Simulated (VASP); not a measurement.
A convergence study with VASP on NiSb (NiAs type): a few settings are varied, all else stays as given below, so the limit is that of these other settings. The cell's lengths are 1 % over those of the tabulated start and one atom is moved, so it is off equilibrium.

```
NiSb
1.0
    1.98465    -3.43751     0.00000
    1.98465     3.43751     0.00000
    0.00000     0.00000     5.18130
Ni Sb
2 2
Direct
  0.00000   0.00000   0.50000
  0.00000   0.00000   0.00000
  0.33333   0.66667   0.25000
  0.68193   0.34860   0.75000
```

These are PBE GGA, VASP's PBE PAW potentials (set 64) (plane waves; VASP) values and carry that method's errors. The last row used: 550 eV cut-off, 8×8×6 Γ-centred mesh, first-order Methfessel-Paxton smearing of 0.10 eV, potentials Ni Sb.

| setting | E (eV/atom) | pressure (GPa) | largest force (eV/Å) | electronic steps |
|---|---|---|---|---|
| ALGO = Normal, EDIFF = 1E-2 | -5.0746 | -4.13 | 0.391 | 10 |
| ALGO = Normal, EDIFF = 1E-3 | -5.0747 | -3.02 | 0.391 | 10 |
| ALGO = Normal, EDIFF = 1E-4 | -5.0745 | 0.03 | 0.390 | 13 |
| ALGO = Normal, EDIFF = 1E-5 | -5.0745 | -0.03 | 0.390 | 13 |
| ALGO = Normal, EDIFF = 1E-6 | -5.0745 | 0.07 | 0.390 | 14 |
| ALGO = Normal, EDIFF = 1E-7 | -5.0745 | -0.05 | 0.390 | 17 |
| ALGO = Normal, EDIFF = 1E-8 | -5.0745 | -0.05 | 0.390 | 17 |
| ALGO = Normal, EDIFF = 1E-9 | -5.0745 | -0.05 | 0.390 | 21 |
| ALGO = Fast, EDIFF = 1E-2 | -5.0746 | -6.92 | 0.391 | 10 |
| ALGO = Fast, EDIFF = 1E-3 | -5.0745 | 1.88 | 0.390 | 11 |
| ALGO = Fast, EDIFF = 1E-4 | -5.0745 | 0.47 | 0.390 | 14 |
| ALGO = Fast, EDIFF = 1E-5 | -5.0745 | 0.27 | 0.390 | 15 |
| ALGO = Fast, EDIFF = 1E-6 | -5.0745 | -0.19 | 0.390 | 17 |
| ALGO = Fast, EDIFF = 1E-7 | -5.0745 | -0.09 | 0.390 | 26 |
| ALGO = Fast, EDIFF = 1E-8 | -5.0745 | -0.05 | 0.390 | 28 |
| ALGO = Fast, EDIFF = 1E-9 | -5.0745 | -0.05 | 0.390 | 30 |
| ALGO = All, EDIFF = 1E-2 | -5.0743 | -0.04 | 0.394 | 12 |
| ALGO = All, EDIFF = 1E-3 | -5.0745 | -0.37 | 0.384 | 13 |
| ALGO = All, EDIFF = 1E-4 | -5.0745 | -0.13 | 0.393 | 15 |
| ALGO = All, EDIFF = 1E-5 | -5.0745 | -0.07 | 0.389 | 17 |
| ALGO = All, EDIFF = 1E-6 | -5.0745 | -0.03 | 0.389 | 20 |
| ALGO = All, EDIFF = 1E-7 | -5.0745 | -0.05 | 0.390 | 23 |
| ALGO = All, EDIFF = 1E-8 | -5.0745 | -0.05 | 0.390 | 26 |
| ALGO = All, EDIFF = 1E-9 | -5.0745 | -0.05 | 0.390 | 31 |

Left out are rungs that failed or repeat a setting and relaxations that didn't move; long series are thinned to 24 rows.

The compound is NiSb in the NiAs type structure. The cell was not relaxed at this level, it is distorted from the ideal structure. The run is not spin-polarised, so no magnetic state was tried.
